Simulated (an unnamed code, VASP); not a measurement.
## Cross-check of PdS2 between VASP and the unnamed code

One calculation is typed for both programs; each brings its own data sets. How far apart do they land? The cell is taken from a series of runs on this material, whose earlier steps may have relaxed, scaled, displaced or heated it; both programs get it as it stands.

Calculated with the unnamed code; plane waves, with VASP 6.6.1 beside it; PBE.

**1. Starting point**

The cell holds 3 atoms: 1 Pd and 2 S. Its edges and angles: a = 3.908 Å, b = 4.055 Å, c = 30.000 Å, α = 90.0°, β = 90.0°, γ = 118.8°. Vacuum lies along c.

**2. VASP: zone-centre phonons, PBE, pair 1**

Second derivatives magnify differences that forces hide, and they need a tight electronic threshold.

Lines of VASP's logs that name or quote its potential files are left out.

INCAR

```
SYSTEM = PdS2
PREC = Accurate
ENCUT = 500
EDIFF = 1E-08
NELM = 120
ISMEAR = 1
SIGMA = 0.2
LREAL = .FALSE.
ALGO = Normal
GGA = PE
NBANDS = 17
LASPH = .TRUE.
LORBIT = 11
LWAVE = .FALSE.
LCHARG = .FALSE.
ISIF = 2
IBRION = 8
GGA_COMPAT = .FALSE.
NELMDL = -8
KPAR = 2
```

POSCAR

```
PdS2
1.0
    3.9077347186      0.0000000000      0.0000000000
   -1.9538673593      3.5534074145      0.0000000000
    0.0000000000      0.0000000000     30.0000000000
Pd S
1 2
Direct
    0.3487134236      0.6974268473      0.3333333333
    0.6589766215      0.3179532431      0.3675886472
    0.6589766215      0.3179532431      0.2990780193
```

KPOINTS

```
Automatic mesh
0
Gamma
12 12 1
0 0 0
```

PAW data sets: Pd and S (PBE family, release 64).

The run is started by

```
> mpirun -np 2 vasp_std
```

Numbers of over 12 decimals in the logs are rounded to 6 here.

The log of the run:

```text
[banner, memory and clock lines left out]
running    2 mpi-ranks, on    1 nodes
 distrk:  each k-point on    1 cores,    2 groups
 distr:  one band on    1 cores,    1 groups

 POSCAR found type information on POSCAR PdS
 POSCAR found :  2 types and       3 ions
 LDA part: xc-table for (Slater+PW92), standard interpolation
 POSCAR, INCAR and KPOINTS ok, starting setup
 FFT: planning ... GRIDC
 FFT: planning ... GRID_SOFT
 FFT: planning ... GRID
 WAVECAR not read
 entering main loop
       N       E                     dE             d eps       ncg     rms          rms(c)
DAV:   1     0.173531957718E+03    0.17353E+03   -0.63957E+03  1462   0.851E+02
DAV:   2     0.947264284199E+01   -0.16406E+03   -0.15499E+03  2370   0.160E+02
DAV:   3    -0.129063345454E+02   -0.22379E+02   -0.21877E+02  1878   0.732E+01
DAV:   4    -0.134633593921E+02   -0.55702E+00   -0.54894E+00  1953   0.136E+01
DAV:   5    -0.134760366102E+02   -0.12677E-01   -0.12673E-01  2198   0.203E+00
DAV:   6    -0.134764372881E+02   -0.40068E-03   -0.40065E-03  2258   0.345E-01
DAV:   7    -0.134764476364E+02   -0.10348E-04   -0.10345E-04  2204   0.441E-02
DAV:   8    -0.134764481905E+02   -0.55406E-06   -0.55386E-06  2296   0.825E-03    0.149E+01
DAV:   9    -0.133317744054E+02    0.14467E+00   -0.87760E-01  2083   0.907E+00    0.910E+00
DAV:  10    -0.134674342074E+02   -0.13566E+00   -0.15598E+00  1953   0.130E+01    0.331E+00
DAV:  11    -0.132504139629E+02    0.21702E+00   -0.74298E-01  1708   0.836E+00    0.326E-01
DAV:  12    -0.132515663209E+02   -0.11524E-02   -0.37531E-02  2213   0.107E+00    0.234E-01
DAV:  13    -0.132501327529E+02    0.14336E-02   -0.25859E-03  2004   0.437E-01    0.137E-01
DAV:  14    -0.132497373176E+02    0.39544E-03   -0.92059E-04  2049   0.303E-01    0.505E-02
[...]
DAV:  24    -0.132507132021E+02   -0.29899E-05   -0.56287E-08  2221   0.106E-03    0.830E-04
DAV:  25    -0.132507155710E+02   -0.23690E-05   -0.31579E-08  2011   0.814E-04    0.233E-04
DAV:  26    -0.132507166917E+02   -0.11207E-05   -0.12695E-08  1818   0.518E-04    0.213E-04
DAV:  27    -0.132507171712E+02   -0.47949E-06   -0.10951E-09  1779   0.164E-04    0.100E-04
DAV:  28    -0.132507175388E+02   -0.36763E-06   -0.95838E-10  1586   0.138E-04    0.403E-05
DAV:  29    -0.132507176057E+02   -0.66835E-07    0.10309E-10  1813   0.886E-05    0.114E-05
DAV:  30    -0.132507176307E+02   -0.24982E-07    0.21270E-10  1706   0.427E-05    0.958E-06
DAV:  31    -0.132507176372E+02   -0.65088E-08    0.31321E-10  1315   0.192E-05
   1 F= -.13250718E+02 E0= -.13252200E+02  d E =0.444726E-02
 Linear response reoptimize wavefunctions to high precision
DAV:   1    -0.132507176390E+02   -0.18836E-08    0.33349E-10  1612   0.949E-06
DAV:   2    -0.132507176391E+02   -0.53660E-10    0.34673E-10  1527   0.337E-06
 Linear response DOF=           6
 Linear response progress:
  Degree of freedom:   1/  6
       N       E                     dE             d eps       ncg     rms          rms(c)
RMM:   1    -0.266973755819E+00   -0.26697E+00   -0.28316E-01  4641   0.329E+00
RMM:   2    -0.263477170252E+00    0.34966E-02   -0.79835E-03  3882   0.528E-01    0.186E-01
RMM:   3    -0.263845407783E+00   -0.36824E-03   -0.21467E-04  3854   0.927E-02    0.112E-01
RMM:   4    -0.264635051129E+00   -0.78964E-03   -0.19316E-04  4169   0.841E-02    0.213E-02
RMM:   5    -0.264616001249E+00    0.19050E-04   -0.58926E-06  4199   0.163E-02    0.974E-03
RMM:   6    -0.264587223324E+00    0.28778E-04   -0.16789E-06  4343   0.789E-03    0.148E-03
RMM:   7    -0.264582946628E+00    0.42767E-05   -0.74580E-08  4471   0.261E-03    0.863E-04
RMM:   8    -0.264578481100E+00    0.44655E-05    0.19521E-07  4538   0.120E-03    0.369E-04
RMM:   9    -0.264576595309E+00    0.18858E-05    0.15302E-07  4624   0.314E-04    0.794E-05
RMM:  10    -0.264576907157E+00   -0.31185E-06    0.27282E-08  4665   0.137E-04    0.378E-05
RMM:  11    -0.264576829399E+00    0.77758E-07    0.46520E-08  4599   0.745E-05    0.146E-05
RMM:  12    -0.264577050927E+00   -0.22153E-06    0.38764E-09  4684   0.397E-05    0.294E-06
RMM:  13    -0.264577034717E+00    0.16210E-07   -0.26712E-09  4697   0.257E-05    0.103E-06
RMM:  14    -0.264577036787E+00   -0.20706E-08    0.40769E-09  4436   0.237E-05    0.635E-07
 first order change of Fermi-energy  -0.14926E-02
 force on displaced ion       1 direction 1 :   3.013  -0.015   0.000
 Linear response progress:
  Degree of freedom:   2/  6
       N       E                     dE             d eps       ncg     rms          rms(c)
RMM:   1    -0.265313869953E+00   -0.26531E+00   -0.27996E-01  2704   0.329E+00
RMM:   2    -0.259488744616E+00    0.58251E-02   -0.90012E-03  2281   0.556E-01    0.207E-01
RMM:   3    -0.259916150307E+00   -0.42741E-03   -0.49113E-04  2241   0.132E-01    0.131E-01
RMM:   4    -0.260434149212E+00   -0.51800E-03   -0.37595E-04  2471   0.121E-01    0.644E-02
RMM:   5    -0.260696092377E+00   -0.26194E-03   -0.13517E-04  2476   0.702E-02    0.118E-02
RMM:   6    -0.260668340572E+00    0.27752E-04   -0.28853E-06  2544   0.950E-03    0.565E-03
RMM:   7    -0.260658894782E+00    0.94458E-05   -0.29953E-07  2646   0.329E-03    0.873E-04
RMM:   8    -0.260655564329E+00    0.33305E-05   -0.26531E-08  2632   0.927E-04    0.381E-04
RMM:   9    -0.260653969871E+00    0.15945E-05   -0.67640E-09  2697   0.415E-04    0.112E-04
[...]
RMM:   1    -0.276971027632E+00   -0.27697E+00   -0.25550E-01  2690   0.313E+00
RMM:   2    -0.273135464563E+00    0.38356E-02   -0.65533E-03  2365   0.498E-01    0.190E-01
RMM:   3    -0.273204171463E+00   -0.68707E-04   -0.21707E-04  2277   0.100E-01    0.109E-01
RMM:   4    -0.273431404153E+00   -0.22723E-03   -0.77529E-05  2586   0.612E-02    0.249E-02
RMM:   5    -0.273534858808E+00   -0.10345E-03   -0.17884E-05  2555   0.219E-02    0.764E-03
RMM:   6    -0.273533005147E+00    0.18537E-05   -0.67637E-07  2640   0.519E-03    0.349E-03
RMM:   7    -0.273535418672E+00   -0.24135E-05   -0.11090E-07  2605   0.241E-03    0.603E-04
RMM:   8    -0.273536970766E+00   -0.15521E-05   -0.38874E-08  2669   0.759E-04    0.345E-04
RMM:   9    -0.273537611052E+00   -0.64029E-06   -0.10297E-08  2629   0.418E-04    0.883E-05
RMM:  10    -0.273537756857E+00   -0.14581E-06   -0.20688E-08  2715   0.117E-04    0.463E-05
RMM:  11    -0.273538000245E+00   -0.24339E-06   -0.29535E-08  2760   0.155E-04    0.289E-05
RMM:  12    -0.273538117844E+00   -0.11760E-06   -0.14243E-08  2858   0.113E-04    0.200E-05
RMM:  13    -0.273538153772E+00   -0.35928E-07    0.65685E-09  2863   0.126E-04    0.131E-05
RMM:  14    -0.273538132440E+00    0.21332E-07    0.74570E-08  2897   0.109E-04    0.838E-06
RMM:  15    -0.273538134248E+00   -0.18088E-08   -0.44372E-09  2904   0.577E-05    0.370E-06
 first order change of Fermi-energy   0.43651E-03
 force on displaced ion       1 direction 3 :   0.000   0.000  -3.339
 Linear response progress:
  Degree of freedom:   4/  6
       N       E                     dE             d eps       ncg     rms          rms(c)
RMM:   1    -0.107775017007E+00   -0.10778E+00   -0.28711E-02  6115   0.196E+00
RMM:   2    -0.101588990585E+00    0.61860E-02   -0.58267E-03  4185   0.421E-01    0.123E-01
RMM:   3    -0.101485571211E+00    0.10342E-03   -0.29869E-04  3997   0.954E-02    0.679E-02
RMM:   4    -0.101556817602E+00   -0.71246E-04   -0.59967E-05  4285   0.439E-02    0.162E-02
RMM:   5    -0.101627432328E+00   -0.70615E-04   -0.37927E-06  4513   0.111E-02    0.490E-03
RMM:   6    -0.101644379840E+00   -0.16948E-04    0.77865E-07  4539   0.415E-03    0.106E-03
RMM:   7    -0.101643370014E+00    0.10098E-05   -0.17278E-06  4616   0.148E-03    0.680E-04
RMM:   8    -0.101641501007E+00    0.18690E-05    0.23550E-07  4527   0.765E-04    0.197E-04
RMM:   9    -0.101641527941E+00   -0.26934E-07   -0.73308E-09  4661   0.220E-04    0.667E-05
RMM:  10    -0.101642187743E+00   -0.65980E-06   -0.77397E-08  4378   0.138E-04    0.203E-05
RMM:  11    -0.101642096141E+00    0.91602E-07    0.76750E-09  4787   0.615E-05    0.961E-06
RMM:  12    -0.101642053169E+00    0.42972E-07   -0.45358E-08  4581   0.455E-05    0.366E-06
RMM:  13    -0.101642060600E+00   -0.74307E-08   -0.68227E-08  4819   0.386E-05    0.164E-06
 first order change of Fermi-energy   0.79723E-03
 force on displaced ion       2 direction 1 :  -0.201  -0.018   0.002
 Linear response progress:
  Degree of freedom:   5/  6
       N       E                     dE             d eps       ncg     rms          rms(c)
RMM:   1    -0.108371246285E+00   -0.10837E+00   -0.19188E-02  3583   0.199E+00
RMM:   2    -0.101590857098E+00    0.67804E-02   -0.56405E-03  2461   0.433E-01    0.133E-01
RMM:   3    -0.101588139000E+00    0.27181E-05   -0.28697E-04  2431   0.101E-01    0.744E-02
RMM:   4    -0.101650797055E+00   -0.62658E-04   -0.95702E-05  2557   0.648E-02    0.308E-02
RMM:   5    -0.101680755482E+00   -0.29958E-04   -0.43683E-05  2597   0.379E-02    0.907E-03
RMM:   6    -0.101692637825E+00   -0.11882E-04   -0.81782E-06  2678   0.800E-03    0.345E-03
RMM:   7    -0.101693080070E+00   -0.44225E-06   -0.11693E-06  2626   0.311E-03    0.126E-03
RMM:   8    -0.101692542929E+00    0.53714E-06   -0.34547E-07  2693   0.948E-04    0.518E-04
RMM:   9    -0.101692255682E+00    0.28725E-06    0.86319E-08  2623   0.587E-04    0.117E-04
RMM:  10    -0.101692147258E+00    0.10842E-06    0.20070E-08  2705   0.183E-04    0.482E-05
RMM:  11    -0.101692096846E+00    0.50412E-07    0.86847E-09  2732   0.115E-04    0.178E-05
RMM:  12    -0.101692123775E+00   -0.26929E-07   -0.12111E-08  2797   0.646E-05    0.109E-05
RMM:  13    -0.101692134922E+00   -0.11147E-07    0.52881E-08  2823   0.738E-05    0.551E-06
RMM:  14    -0.101692124921E+00    0.10001E-07    0.91600E-08  2876   0.498E-05    0.322E-06
RMM:  15    -0.101692119331E+00    0.55903E-08    0.27813E-08  2885   0.534E-05    0.190E-06
 first order change of Fermi-energy   0.28319E+00
 force on displaced ion       2 direction 2 :  -0.000  -2.694  -0.923
 Linear response progress:
  Degree of freedom:   6/  6
       N       E                     dE             d eps       ncg     rms          rms(c)
RMM:   1    -0.133648760021E+00   -0.13365E+00   -0.52558E-04  3432   0.190E+00
RMM:   2    -0.130901865557E+00    0.27469E-02   -0.33495E-03  2479   0.347E-01    0.486E-01
RMM:   3    -0.131011851257E+00   -0.10999E-03   -0.47125E-04  2576   0.126E-01    0.285E-01
RMM:   4    -0.131246974632E+00   -0.23512E-03   -0.47282E-04  2580   0.116E-01    0.670E-02
RMM:   5    -0.131188208959E+00    0.58766E-04   -0.19204E-04  2586   0.825E-02    0.164E-02
RMM:   6    -0.131127256802E+00    0.60952E-04   -0.16443E-05  2705   0.231E-02    0.663E-03
RMM:   7    -0.131116798792E+00    0.10458E-04   -0.15536E-06  2670   0.570E-03    0.292E-03
RMM:   8    -0.131129598288E+00   -0.12799E-04   -0.22914E-07  2628   0.226E-03    0.948E-04
RMM:   9    -0.131130021399E+00   -0.42311E-06   -0.28704E-08  2660   0.817E-04    0.301E-04
RMM:  10    -0.131131312845E+00   -0.12914E-05   -0.20611E-08  2699   0.607E-04    0.208E-04
RMM:  11    -0.131134411865E+00   -0.30990E-05   -0.24211E-08  2760   0.492E-04    0.122E-04
RMM:  12    -0.131136333117E+00   -0.19213E-05   -0.54464E-08  2846   0.539E-04    0.775E-05
RMM:  13    -0.131137129399E+00   -0.79628E-06   -0.51389E-09  2838   0.317E-04    0.304E-05
RMM:  14    -0.131137505112E+00   -0.37571E-06    0.12076E-07  2869   0.234E-04    0.174E-05
RMM:  15    -0.131137620038E+00   -0.11493E-06    0.19158E-07  2889   0.197E-04    0.110E-05
RMM:  16    -0.131137645392E+00   -0.25354E-07    0.19607E-08  2897   0.119E-04    0.573E-06
RMM:  17    -0.131137671774E+00   -0.26382E-07    0.23775E-08  2903   0.837E-05    0.315E-06
RMM:  18    -0.131137671122E+00    0.65170E-09    0.67110E-08  2906   0.644E-05    0.153E-06
 first order change of Fermi-energy  -0.64733E+00
 force on displaced ion       2 direction 3 :   0.000  -0.932 -15.930
 Linear response finished
```

Parts of OUTCAR (step 2):

```text
ion  position               nearest neighbor table
   1  0.349  0.697  0.333-   2 2.43   3 2.43   2 2.59   2 2.59   3 2.59   3 2.59
   2  0.659  0.318  0.368-   3 2.06   1 2.43   1 2.59   1 2.59
   3  0.659  0.318  0.299-   2 2.06   1 2.43   1 2.59   1 2.59

  LATTYP: Found a base centered orthorhombic cell.
 ALAT       =     3.9077347186
 B/A-ratio  =     1.8186533480
 C/A-ratio  =     7.6770820335

 Subroutine GETGRP returns: Found  4 space group operations
 (whereof  2 operations were pure point group operations)

The static configuration has the point symmetry C_1h.
 The point group associated with its full space group is C_2v.

 Found     43 irreducible k-points:

   k-points           NKPTS =     43   k-points in BZ     NKDIM =     43   number of bands    NBANDS=     17

   dimension x,y,z NGX =    28 NGY =   30 NGZ =  224
   dimension x,y,z NGXF=    56 NGYF=   60 NGZF=  448

   ENCUT  =  500.0 eV  36.75 Ry    6.06 a.u.   7.12  7.39 54.70*2*pi/ulx,y,z

   NELECT =      22.0000    total number of electrons

 k-points in reciprocal lattice and weights: Automatic mesh
   0.00000000  0.00000000  0.00000000       0.007
   0.08333333  0.00000000  0.00000000       0.028
   0.16666667  0.00000000  0.00000000       0.028
   0.25000000  0.00000000  0.00000000       0.028
   0.33333333  0.00000000  0.00000000       0.028
   0.41666667  0.00000000  0.00000000       0.028
   0.50000000  0.00000000  0.00000000       0.014
   0.00000000  0.08333333  0.00000000       0.014
   0.08333333  0.08333333  0.00000000       0.028
[...]
0.16666667  0.41666667  0.00000000       0.014
   0.00000000  0.50000000  0.00000000       0.007

 average (electrostatic) potential at core
       1 -83.5205       2 -95.9128       3 -95.9128

  Total       -1.3305833     -1.6360614     -0.3105296      0.0000000      0.0000000      0.0000000
  in kB       -5.1175408     -6.2924365     -1.1943242      0.0000000      0.0000000      0.0000000
  external PRESSURE =      -4.2014338 kB  Pullay stress =       0.0000000 kB

  energy-cutoff  :      500.00
  volume of cell :      416.57
      direct lattice vectors                 reciprocal lattice vectors
     3.907734719  0.000000000  0.000000000     0.255902734  0.140710012  0.000000000
    -1.953867359  3.553407415  0.000000000     0.000000000  0.281420024  0.000000000
     0.000000000  0.000000000 30.000000000     0.000000000  0.000000000  0.033333333

 POSITION                                       TOTAL-FORCE (eV/Angst)
 -----------------------------------------------------------------------------------
     -0.00000      2.47824     10.00000        -0.000000      0.003725     -0.000000
      1.95387      1.12982     11.02766         0.000000     -0.001862     -0.140210
      1.95387      1.12982      8.97234         0.000000     -0.001862      0.140210
 -----------------------------------------------------------------------------------
    total drift:                               -0.000014      0.000032     -0.000027

 Eigenvectors and eigenvalues of the dynamical matrix
 ----------------------------------------------------

   1 f  =   15.178173 THz    95.367272 2PiTHz  506.289348 cm-1    62.771851 meV
             X         Y         Z           dx          dy          dz
     -0.000000  2.478242 10.000000     0.000000    0.020922    0.000000
      1.953867  1.129817 11.027659    -0.000000   -0.019070   -0.706695
      1.953867  1.129817  8.972341     0.000000   -0.019070    0.706695

   2 f  =    5.643120 THz    35.456768 2PiTHz  188.234219 cm-1    23.338058 meV
             X         Y         Z           dx          dy          dz
     -0.000000  2.478242 10.000000     0.000000    0.000000    0.426615
      1.953867  1.129817 11.027659    -0.000000   -0.508265   -0.388158
      1.953867  1.129817  8.972341     0.000000    0.508265   -0.388158

   3 f  =    5.635968 THz    35.411830 2PiTHz  187.995647 cm-1    23.308479 meV
             X         Y         Z           dx          dy          dz
     -0.000000  2.478242 10.000000     0.000000   -0.612303    0.000000
      1.953867  1.129817 11.027659    -0.000000    0.558534   -0.024136
      1.953867  1.129817  8.972341     0.000000    0.558534    0.024136

   4 f  =    3.803916 THz    23.900707 2PiTHz  126.884969 cm-1    15.731724 meV
             X         Y         Z           dx          dy          dz
     -0.000000  2.478242 10.000000     0.000000    0.000000   -0.000000
      1.953867  1.129817 11.027659    -0.707107   -0.000000    0.000000
      1.953867  1.129817  8.972341     0.707107    0.000000    0.000000

   5 f  =    3.096378 THz    19.455118 2PiTHz  103.284059 cm-1    12.805586 meV
             X         Y         Z           dx          dy          dz
     -0.000000  2.478242 10.000000     0.000000   -0.000000   -0.441846
      1.953867  1.129817 11.027659     0.000000   -0.491596    0.400898
      1.953867  1.129817  8.972341    -0.000000    0.491596    0.400898

   6 f  =    0.006590 THz     0.041404 2PiTHz    0.219806 cm-1     0.027252 meV
             X         Y         Z           dx          dy          dz
     -0.000000  2.478242 10.000000     0.788975    0.000000    0.000000
      1.953867  1.129817 11.027659     0.434464    0.000000    0.000000
      1.953867  1.129817  8.972341     0.434464    0.000000    0.000000

   7 f/i=    0.003924 THz     0.024658 2PiTHz    0.130906 cm-1     0.016230 meV
             X         Y         Z           dx          dy          dz
     -0.000000  2.478242 10.000000    -0.000000    0.790347   -0.000000
      1.953867  1.129817 11.027659    -0.000000    0.433216    0.000009
      1.953867  1.129817  8.972341    -0.000000    0.433216   -0.000009

   8 f/i=    0.004721 THz     0.029665 2PiTHz    0.157489 cm-1     0.019526 meV
             X         Y         Z           dx          dy          dz
     -0.000000  2.478242 10.000000     0.000000   -0.000000   -0.789159
      1.953867  1.129817 11.027659     0.000000    0.000477   -0.434297
      1.953867  1.129817  8.972341     0.000000   -0.000477   -0.434297

   9 f/i=    4.281124 THz    26.899093 2PiTHz  142.802910 cm-1    17.705296 meV
             X         Y         Z           dx          dy          dz
     -0.000000  2.478242 10.000000     0.614425   -0.000000   -0.000000
      1.953867  1.129817 11.027659    -0.557890   -0.000000    0.000000
      1.953867  1.129817  8.972341    -0.557890   -0.000000    0.000000

 ELASTIC MODULI CONTR FROM IONIC RELAXATION (kBar)
 Direction    XX          YY          ZZ          XY          YZ          ZX
 --------------------------------------------------------------------------------
 XX         -16.9522     12.6001    -40.7310     -0.0000     -0.0000     -0.0000
 YY          12.6001    -71.2569    -66.0432      0.0000     -0.0000     -0.0000
 ZZ         -40.7310    -66.0432   -247.7558     -0.0000     -0.0000     -0.0000
 XY          -0.0000      0.0000     -0.0000     -0.0000      0.0000     -0.0000
 YZ           0.0000     -0.0000     -0.0000      0.0000    -24.6895     -0.0000
 ZX          -0.0000     -0.0000     -0.0000      0.0000     -0.0000    -12.4503
 --------------------------------------------------------------------------------
```

Energies printed during the response cycles are not total energies of the cell.

[end of part 1 of 2]

[Lines on the potential files, build, host, timing and source positions are cut from VASP's logs without a mark.]

[Logs are printed without paths, hosts, clocks, repeated set-up lines and the standing remarks that a program may print on its own settings, such as how far it seeks lower states.]

[Hosts, paths, dates, database ids (printed as entryN), source tags and the programs' standing remarks are cut or masked in the printed files.]

[VASP runs that did not converge can be left out without a line of their own.]
